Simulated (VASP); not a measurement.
Input:

```
CELL_PARAMETERS angstrom
      0.00000     2.79853     2.79853
      2.79853     0.00000     2.79853
      2.79853     2.79853     0.00000
ATOMIC_POSITIONS crystal
  Ag 0.00000 0.00000 0.00000
  Cl 0.50000 0.50000 0.50000
```

Level of theory: PBE GGA, VASP's PBE PAW potentials (set 64) (plane waves; VASP 6.6.1). Numerical set-up: 480 eV cut-off, 8×8×8 Γ-centred mesh, Gaussian smearing of 0.050 eV, potentials Ag Cl.

Each row applies one change to this cell, which was relaxed at other settings and keeps the small stress of the first row; at a fixed cut-off the stress holds a Pulay part, so it need not integrate to ΔE exactly. Stress is in GPa, positive when the cell is compressed; gaps are those on the k-mesh, and 0.00 means metallic.

```csv
change,ΔE (meV/atom),σxx,σyy,σzz,"largest shear component, with its sign (GPa)",gap (eV)
none,0.0,0.21,0.21,0.21,0.00,0.92
biaxial strain of -2.0 % in the yz plane,___,___,___,___,___,___
uniaxial strain of +1.5 % along z,0.2,-0.32,-0.32,-0.52,0.00,0.88
uniaxial strain of +4.0 % along z,3.4,-1.11,-1.11,-1.42,0.00,0.83
isotropic strain of +2.0 %,7.5,-1.99,-1.99,-1.99,0.00,0.95
shear strain γ_xy = -1.5 %,0.1,0.21,0.21,0.21,0.09,0.90
uniaxial strain of -2.0 % along z,___,___,___,___,___,___
```

Q: Complete the blanks.

A: 
- biaxial strain of -2.0 % in the yz plane, ΔE (meV/atom): 7.1
- biaxial strain of -2.0 % in the yz plane, σxx: 1.81
- biaxial strain of -2.0 % in the yz plane, σyy: 2.39
- biaxial strain of -2.0 % in the yz plane, σzz: 2.39
- biaxial strain of -2.0 % in the yz plane, largest shear component, with its sign (GPa): 0.00
- biaxial strain of -2.0 % in the yz plane, gap (eV): 0.84
- uniaxial strain of -2.0 % along z, ΔE (meV/atom): 2.4
- uniaxial strain of -2.0 % along z, σxx: 1.02
- uniaxial strain of -2.0 % along z, σyy: 1.02
- uniaxial strain of -2.0 % along z, σzz: 1.48
- uniaxial strain of -2.0 % along z, largest shear component, with its sign (GPa): 0.00
- uniaxial strain of -2.0 % along z, gap (eV): 0.85

Failed runs are left out, and for metals the shear rows, which the mesh's noise covers.

The compound is AgCl in the rock salt structure.
